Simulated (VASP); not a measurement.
Output of a VASP run:

OUTCAR:
```
 ion  position               nearest neighbor table
   1  0.000  0.000  0.000-   2 2.43   3 2.43   2 2.43   3 2.43   3 2.43   3 2.43   2 2.43   2 2.43
                             3 2.43   3 2.43   2 2.43   2 2.43
   2  0.333  0.667  0.500-   3 1.77   3 1.77   3 1.77   1 2.43   1 2.43   1 2.43   1 2.43   1 2.43
                             1 2.43
   3  0.667  0.333  0.500-   2 1.77   2 1.77   2 1.77   1 2.43   1 2.43   1 2.43   1 2.43   1 2.43
                             1 2.43
  LATTYP: Found a hexagonal cell.
 ALAT       =     3.0701998314
 C/A-ratio  =     1.0830565379
 Subroutine PRICEL returns:
 Original cell was already a primitive cell.
 Subroutine GETGRP returns: Found 24 space group operations
The static configuration has the point symmetry D_6h.
The dynamic configuration has the point symmetry D_6h.
 Subroutine INISYM returns: Found 24 space group operations
 Subroutine IBZKPT returns following result:
 Found     48 irreducible k-points:

 Following reciprocal coordinates:
            Coordinates               Weight
  0.000000  0.000000  0.000000      1.000000
  0.111111  0.000000  0.000000      6.000000
  0.222222  0.000000  0.000000      6.000000
  0.333333  0.000000  0.000000      6.000000
  0.444444  0.000000  0.000000      6.000000
  0.111111  0.111111  0.000000      6.000000
  0.222222  0.111111  0.000000     12.000000
  0.333333  0.111111  0.000000     12.000000
  0.444444  0.111111  0.000000      6.000000
  0.222222  0.222222  0.000000      6.000000
  0.333333  0.222222  0.000000     12.000000
  0.333333  0.333333  0.000000      2.000000
  0.000000  0.000000  0.142857      2.000000
  0.111111  0.000000  0.142857     12.000000
  0.222222  0.000000  0.142857     12.000000
  0.333333  0.000000  0.142857     12.000000
  0.444444  0.000000  0.142857     12.000000
  0.111111  0.111111  0.142857     12.000000
  0.222222  0.111111  0.142857     24.000000
  0.333333  0.111111  0.142857     24.000000
  0.444444  0.111111  0.142857     12.000000
  0.222222  0.222222  0.142857     12.000000
  0.333333  0.222222  0.142857     24.000000
  0.333333  0.333333  0.142857      4.000000
  0.000000  0.000000  0.285714      2.000000
  0.111111  0.000000  0.285714     12.000000
  0.222222  0.000000  0.285714     12.000000
  0.333333  0.000000  0.285714     12.000000
  0.444444  0.000000  0.285714     12.000000
  0.111111  0.111111  0.285714     12.000000
  0.222222  0.111111  0.285714     24.000000
  0.333333  0.111111  0.285714     24.000000
  0.444444  0.111111  0.285714     12.000000
  0.222222  0.222222  0.285714     12.000000
  0.333333  0.222222  0.285714     24.000000
  0.333333  0.333333  0.285714      4.000000
  0.000000  0.000000  0.428571      2.000000
  0.111111  0.000000  0.428571     12.000000
  0.222222  0.000000  0.428571     12.000000
  0.333333  0.000000  0.428571     12.000000
   k-points           NKPTS =     48   k-points in BZ     NKDIM =     48   number of bands    NBANDS=      8
   number of dos      NEDOS =    301   number of ions     NIONS =      3
   total plane-waves  NPLWV =  16128
   dimension x,y,z NGX =    24 NGY =   24 NGZ =   28
   dimension x,y,z NGXF=    48 NGYF=   48 NGZF=   56
   ions per type =               1   2
   PREC   = accura    normal or accurate (medium, high low for compatibility)
   ISTART =      0    job   : 0-new  1-cont  2-samecut
   ICHARG =      2    charge: 1-file 2-atom 10-const
   ISPIN  =      1    spin polarized calculation?
   LNONCOLLINEAR =      F non collinear calculations
   LSORBIT =      F    spin-orbit coupling
   INIWAV =      1    electr: 0-lowe 1-rand  2-diag
   ENCUT  =  520.0 eV  38.22 Ry    6.18 a.u.   5.71  5.71  6.18*2*pi/ulx,y,z
   NELM   =    100;   NELMIN=  2; NELMDL= -5     # of ELM steps
   EDIFF  = 0.1E-05   stopping-criterion for ELM
   LREAL  =      F    real-space projection
   NLSPLINE    = F    spline interpolate recip. space projectors
   LMAXMIX     =    2 max onsite mixed and CHGCAR
...
```

**OSZICAR**
```
       N       E                     dE             d eps       ncg     rms          rms(c)
DAV:   1     0.619424906626E+01    0.61942E+01   -0.38692E+03   800   0.867E+02
DAV:   2    -0.183170201605E+02   -0.24511E+02   -0.23339E+02  1088   0.118E+02
DAV:   3    -0.186375994210E+02   -0.32058E+00   -0.31463E+00  1056   0.163E+01
DAV:   4    -0.186388113472E+02   -0.12119E-02   -0.12121E-02  1208   0.742E-01
DAV:   5    -0.186388119851E+02   -0.63785E-06   -0.63694E-06  1096   0.157E-02    0.518E+00
DAV:   6    -0.173853168124E+02    0.12535E+01   -0.28129E+00   872   0.961E+00    0.241E+00
DAV:   7    -0.172242409935E+02    0.16108E+00   -0.91971E-01  1032   0.549E+00    0.854E-01
DAV:   8    -0.172231546001E+02    0.10864E-02   -0.48176E-02   888   0.176E+00    0.286E-01
DAV:   9    -0.172208781626E+02    0.22764E-02   -0.13104E-02   896   0.665E-01    0.594E-02
DAV:  10    -0.172208830129E+02   -0.48503E-05   -0.19348E-04  1056   0.140E-01    0.414E-02
DAV:  11    -0.172208830423E+02   -0.29348E-07   -0.15619E-05  1064   0.291E-02    0.522E-03
DAV:  12    -0.172208827746E+02    0.26765E-06   -0.33275E-07   664   0.555E-03
   1 F= -.17220883E+02 E0= -.17220797E+02  d E =-.256961E-03
```

**OUTCAR**
```
------------------------ aborting loop because EDIFF is reached ----------------------------------------
  FORCE on cell =-STRESS in cart. coord.  units (eV):
  Direction    XX          YY          ZZ          XY          YZ          ZX
  --------------------------------------------------------------------------------------
  Total       -1.9133721     -1.9133719     -0.9743163      0.0000000     -0.0000000     -0.0000000
  in kB     -112.9349388   -112.9349223    -57.5080770      0.0000000     -0.0000000     -0.0000000
  external PRESSURE =     -94.4593127 kB  Pullay stress =       0.0000000 kB
  volume of cell :       27.14
      direct lattice vectors                 reciprocal lattice vectors
     1.535100000 -2.658871000  0.000000000     0.325711680 -0.188049740  0.000000000
     1.535100000  2.658871000  0.000000000     0.325711680  0.188049740  0.000000000
     0.000000000  0.000000000  3.325200000     0.000000000  0.000000000  0.300733790
 POSITION                                       TOTAL-FORCE (eV/Angst)
 -----------------------------------------------------------------------------------
      0.00000      0.00000      0.00000        -0.000000      0.000000      0.000000
      1.53510      0.88629      1.66260         0.000000     -0.000000      0.000000
      1.53510     -0.88629      1.66260        -0.000000      0.000000      0.000000
 -----------------------------------------------------------------------------------
    total drift:                                0.000000     -0.000000      0.000000
  FREE ENERGIE OF THE ION-ELECTRON SYSTEM (eV)
  ---------------------------------------------------
  free  energy   TOTEN  =       -17.2208827746 eV

  energy  without entropy=      -17.2206258141  energy(sigma->0) =      -17.22079712
```
(Selected blocks of OUTCAR.)

**POSCAR**
```
AlB2
1
    1.5351000000    -2.6588710000     0.0000000000
    1.5351000000     2.6588710000     0.0000000000
    0.0000000000     0.0000000000     3.3252000000
Al B
1 2
Direct
  0.0000000000   0.0000000000   0.0000000000
  0.3333330000   0.6666670000   0.5000000000
  0.6666670000   0.3333330000   0.5000000000
```

Write an INCAR and KPOINTS that could have produced this output.

Several could match; the one computed here: the input of the run itself, PBE GGA, plane waves, VASP's PBE PAW potentials (set 64).

KPOINTS:
```
Automatic mesh
0
Gamma
9 9 7
0 0 0
```

### INCAR
```
SYSTEM = AlB2
PREC = Accurate
ENCUT = 520
EDIFF = 1E-6
NELM = 100
ALGO = Normal
LREAL = .FALSE.
LASPH = .TRUE.
ISMEAR = 1
SIGMA = 0.1
GGA = PE
LWAVE = .FALSE.
LCHARG = .FALSE.
ISIF = 2
```

POTCAR, in this order: Al B (PBE.64 set). Program: vasp_std.

The compound is AlB2 in the AlB2 type structure. The cell was not relaxed at this level. The electron count is odd and the run is not spin-polarised, which forces a metal.
